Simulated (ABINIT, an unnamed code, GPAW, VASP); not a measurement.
BeCo (Pm-3m, 2 atoms in the cell) computed with different codes at matched settings

Self-consistent single point.

```yaml
crystal:
  lattice:
    - [2.57175, 0.00000, 0.00000]
    - [0.00000, 2.57175, 0.00000]
    - [0.00000, 0.00000, 2.57175]
  atoms:
    - { symbol: Be, position: [0.00000, 0.00000, 0.00000] }
    - { symbol: Co, position: [0.50000, 0.50000, 0.50000] }
```
(All runs started spin-polarised and ended weakly ferromagnetic, with the small moment mainly on Co.)

Shared settings, as the unnamed code writes them: kpoints.mp_grid.grid = 9 9 9; scf.occupations.method = fermi_dirac; scf.occupations.width = 0.0073 Ry. Potentials and cutoffs stand in the table.

```tsv
code	model	pressure (GPa)	size of the net moment (μB/atom)	cutoff
VASP	LDA (PZ), VASP's LDA PAW potentials (set 64)	-8.08	0.05	300 eV
ABINIT	LDA (PW92), norm-conserving pseudopotentials (PseudoDojo nc-sr-04 LDA standard)	-8.46	0.10	1306 eV
GPAW	LDA (Perdew-Wang 92), GPAW PAW datasets LDA (gpaw-data 1.0.1)	-6.51	0.11	850 eV
unnamed code	LDA (PW92), PAW files made with PBE	-8.42	0.11	default
```

On the unnamed code's run: the moments shrank to a small part of their start, a low-spin state that need not be the lowest. The program warned that a starting moment was not kept.

The spread over the programs that give each value: pressure within 1.95 GPa; size of the net moment within 0.06 μB/atom.

The unnamed code's pressure is given at a fixed set of plane waves, as the other plane-wave codes print theirs; with its correction for the finite basis it is -8.35 GPa. The same LDA comes in different parametrisations, which differ slightly. In the pressure, GPAW (by 1.74) lies more than 1 GPa from the median of the plane-wave programs.

VASP's run is marked for a possible Pulay error in its stress at this cutoff; no cutoff test was made.

The starting cell comes from a database of computed structures (which also holds hypothetical and non-ambient phases and stackings), without a prior relaxation at this level.

Left out of this page: Elk and SIESTA (not drawn, or without a comparable value).

Keys are those of the unnamed code.
